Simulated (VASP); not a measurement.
A run of VASP 6.6.1 is set up as follows.

INCAR

```
SYSTEM = Hf3WS2
PREC = Accurate
ENCUT = 520
EDIFF = 1E-6
ISMEAR = 1
SIGMA = 0.1
LREAL = .FALSE.
LASPH = .TRUE.
NELM = 100
ALGO = Fast
ISIF = 2
LWAVE = .FALSE.
LCHARG = .FALSE.
LDIPOL = .TRUE.
IDIPOL = 3
DIPOL = 0.5 0.5 0.510
GGA = PS
IVDW = 13
IBRION = 2
NSW = 80
EDIFFG = -0.02
```

Contents of KPOINTS:

```
Automatic mesh
0
G
  12 12 1
  0 0 0
```

Contents of POSCAR:

```
Hf3WS2
1.0
    3.1305377717      0.0000000000      0.0000000000
   -1.5652688859      2.7111252378      0.0000000000
    0.0000000000      0.0000000000     25.0153358397
Hf S W
3 2 1
Selective dynamics
Direct
    0.6666666667      0.3333333333      0.2798283439  F F F
    0.3333333333      0.6666666667      0.3749133206  T T T
    0.6666666667      0.3333333333      0.4755371400  T T T
    0.6666666667      0.3333333333      0.5803563428  T T T
    0.6666666667      0.3333333333      0.7073177386  T T T
    0.0000000000      1.0000000000      0.6447332538  T T T
```

Potentials or basis: VASP PAW PBE potentials, release 64 (Hf_pv, S, W_sv).

Launch:

```sh
$ cat potpaw_PBE.64/Hf_pv/POTCAR potpaw_PBE.64/S/POTCAR potpaw_PBE.64/W_sv/POTCAR > POTCAR
$ mpirun -np 1 vasp_std > vasp.out
```

(1) Predict the energy gained by relaxing.

(2) Estimate the band gap on the k mesh.

## Answers

(1) 0.0 meV/atom.

(2) none (metal or under the smearing width).

Run time: the PBEsol+D4 relaxation behind this (6 atoms in its input) took 24 min on one MPI rank of Intel Xeon Platinum 8259CL (Skylake/Cascade Lake). The host was shared with other jobs.
